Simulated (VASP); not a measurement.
Method: PBEsol GGA, VASP's PBE PAW potentials (set 64) (plane waves; VASP).

The input files of a VASP run:

### KPOINTS
```
k-points along high-symmetry lines
10
Line-mode
Reciprocal
  0.000000   0.000000   0.000000 ! GAMMA
  0.000000   0.500000   0.000000 ! X

  0.000000   0.500000   0.000000 ! X
  0.500000   0.500000   0.000000 ! M

  0.500000   0.500000   0.000000 ! M
  0.000000   0.000000   0.000000 ! GAMMA

  0.000000   0.000000   0.000000 ! GAMMA
  0.000000   0.000000   0.500000 ! Z

  0.000000   0.000000   0.500000 ! Z
  0.000000   0.500000   0.500000 ! R

  0.000000   0.500000   0.500000 ! R
  0.500000   0.500000   0.500000 ! A

  0.500000   0.500000   0.500000 ! A
  0.000000   0.000000   0.500000 ! Z

  0.000000   0.500000   0.000000 ! X
  0.000000   0.500000   0.500000 ! R

  0.500000   0.500000   0.000000 ! M
  0.500000   0.500000   0.500000 ! A
```

### POSCAR
```
NaBi
4.7982490
  0.7080218838   0.0000000000   0.0000000000
  0.0000000000   0.7080218838   0.0000000000
  0.0000000000   0.0000000000   0.9999999690
Na Bi
1 1
Cartesian
  0.3540109419   0.3540109419   0.4999999845
  0.0000000000   0.0000000000   0.0000000000
```

INCAR:
```
SYSTEM  =  NaBi
PREC  =  Accurate; ENCUT  =  400; LREAL  =  .FALSE.
LASPH  =  .TRUE.; ICHARG  =  11
EDIFF  =  1E-7; NELM  =  100; ALGO  =  Normal
LMAXMIX  =  4
ISMEAR  =  0; SIGMA  =  0.05
GGA  =  PS
LWAVE  =  .FALSE.; LCHARG  =  .FALSE.; LORBIT  =  11
```

POTCAR, in this order: Na_pv Bi_d (PBE.64 set). Program: vasp_std. Read from the step before: CHGCAR.

The resulting files:

**OSZICAR**
```
       N       E                     dE             d eps       ncg     rms          rms(c)
DAV:   1     0.169986771328E+03    0.16999E+03   -0.10807E+04  2716   0.145E+03
DAV:   2     0.371310796897E+01   -0.16627E+03   -0.16478E+03  2826   0.379E+02
DAV:   3    -0.622894887898E+01   -0.99421E+01   -0.99208E+01  3463   0.114E+02
DAV:   4    -0.644173141634E+01   -0.21278E+00   -0.21273E+00  3150   0.185E+01
DAV:   5    -0.645088840393E+01   -0.91570E-02   -0.91567E-02  3816   0.308E+00
DAV:   6    -0.645134669130E+01   -0.45829E-03   -0.45829E-03  3634   0.528E-01
DAV:   7    -0.645135176542E+01   -0.50741E-05   -0.50740E-05  3774   0.610E-02
DAV:   8    -0.645135187110E+01   -0.10568E-06   -0.10594E-06  3519   0.902E-03
DAV:   9    -0.645135187255E+01   -0.14547E-08   -0.13432E-08  2190   0.132E-03
   1 F= -.64513519E+01 E0= -.64501057E+01  d E =-.249237E-02
```

**OUTCAR**
```
 val. band max:        5.3027459190   @ k =   0.0000   0.0000   0.0000

 cond. band min:       5.3186722628   @ k =   0.0000   0.0556   0.0000



 k-point     1 :       0.0000    0.0000    0.0000
  band No.  band energies     occupation
      1     -19.4771      2.00000
      2     -19.4654      2.00000
      3     -19.4654      2.00000
      4     -17.8841      2.00000
      5     -17.6790      2.00000
      6     -17.6771      2.00000
      7     -17.6247      2.00000
      8     -17.6247      2.00000
      9      -7.2708      2.00000
     10       2.7885      2.00000
     11       5.3027      1.05746
     12       7.6735      0.00000
     13       7.6735      0.00000
     14      10.9410      0.00000
     15      11.4747      0.00000

 k-point     2 :       0.0000    0.0556    0.0000
  band No.  band energies     occupation
      1     -19.4770      2.00000
      2     -19.4670      2.00000
      3     -19.4653      2.00000
      4     -17.8799      2.00000
      5     -17.6788      2.00000
      6     -17.6772      2.00000
      7     -17.6265      2.00000
      8     -17.6245      2.00000
      9      -7.2371      2.00000
     10       2.8249      2.00000
     11       5.3187      0.70514
     12       7.1736      0.00000
     13       7.7107      0.00000
     14      11.1611      0.00000
     15      11.8560      0.00000

 k-point     3 :       0.0000    0.1111    0.0000
  band No.  band energies     occupation
      1     -19.4768      2.00000
      2     -19.4718      2.00000
      3     -19.4650      2.00000
      4     -17.8681      2.00000
      5     -17.6836      2.00000
      6     -17.6714      2.00000
      7     -17.6318      2.00000
      8     -17.6241      2.00000
      9      -7.1371      2.00000
     10       2.9326      2.00000
     11       5.2810      1.50765
     12       6.2614      0.00000
     13       7.8206      0.00000
     14      11.3215      0.00000
     15      12.9530      0.00000

...
```

The density is held fixed in this step, so its total energy and stress have no physical meaning. Unless said otherwise, spin-orbit coupling is left out, though it shifts the bands of the heavy elements here.

The structure comes from a computed database's NaBi entry (P4/mmm); how it stands against other phases isn't given here. It was relaxed first.
